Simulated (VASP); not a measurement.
TiRhC, 3 atoms in the cell. The structure is tetragonal, space group P4/mmm (No. 123). The conventional cell has a = 3.500 Å, b = 3.500 Å, c = 4.071 Å, α = 90.00°, β = 90.00°, γ = 90.00°. Around Ti (site symmetry 4/mmm) lie 2 C at 2.04 Å. Rh (site symmetry 4/mmm) has 4 Ti at 2.47 Å as nearest neighbours. Around C (site symmetry 4/mmm) lie 2 Ti at 2.04 Å. The cell was built by a generator and needn't be a form met in nature. The cell isn't the ideal one: species swapped into the LuCoC type (P4/mmm, No. 123).

| Property | Result |
| --- | --- |
| Program | VASP 6.6.1 |
| Task | single point |
| Functional | PBE |
| Potentials or basis | VASP PAW PBE potentials, release 64 (Ti_sv, Rh_pv, C) |
| Cutoff | 520 eV |
| k mesh | 14 × 14 × 12 |
| Occupations | gaussian, width 0.1 eV |
| Spin | no spin polarisation |
| Dipole correction | no |
| Further INCAR settings | ALGO = Fast; EDIFF = 1e-06; NBANDS = 22 |

Potentials or basis: VASP PAW PBE potentials, release 64 (Ti_sv, Rh_pv, C).

Command:

```console
$ cat potpaw_PBE.64/Ti_sv/POTCAR potpaw_PBE.64/Rh_pv/POTCAR potpaw_PBE.64/C/POTCAR > POTCAR
$ mpirun -np 1 vasp_std > vasp.out
```

Hardware: 1 thread of Intel(R) Xeon(R) Platinum 8488C (Sapphire Rapids), on a shared host.

Q: Estimate the wall time of this run.

A: It took 5.4 min on 1 thread of Intel(R) Xeon(R) Platinum 8488C (Sapphire Rapids), on a shared host, peak memory 0.39 GiB. Counts: scf iterations 23, k points 252.
